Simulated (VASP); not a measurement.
## CsPbBr3 (space group Amm2): computed properties

Calculation: r2SCAN meta-GGA, VASP's PBE PAW potentials (set 64) (plane waves; VASP).

- space group: Amm2 (38)
- cell: a = 6.0288 Å, b = 11.6196 Å, c = 11.6215 Å, α = β = γ = 90.00°
- volume per atom: 40.71 Å^3/atom
- band gap (over mesh and band path): 2.23 eV
- smallest direct gap (over mesh and band path): 2.23 eV
- band-edge character: direct, Z to Z
- density: 4.73 g/cm³

```
CELL_PARAMETERS angstrom
      6.02876     0.00000     0.00000
      0.00000     5.80981     5.81074
      0.00000    -5.80981     5.81074
ATOMIC_POSITIONS crystal
  Cs 0.50000 0.49424 0.49424
  Cs 0.50000 0.99682 0.99682
  Pb 0.00000 0.99293 0.49173
  Pb 0.00000 0.49173 0.99293
  Br 0.00000 0.17991 0.80541
  Br 0.00000 0.80541 0.17991
  Br 0.50000 0.48640 0.99294
  Br 0.50000 0.99294 0.48640
  Br 0.00000 0.30658 0.30658
  Br 0.00000 0.68107 0.68107
```

Unless said otherwise, spin-orbit coupling is left out, though it shifts the bands of the heavy elements here.

The structure comes from a computed database's CsPbBr3 entry (Amm2); how it stands against other phases isn't given here. It was relaxed first. Symmetry was kept, so distortions that lower it aren't found.
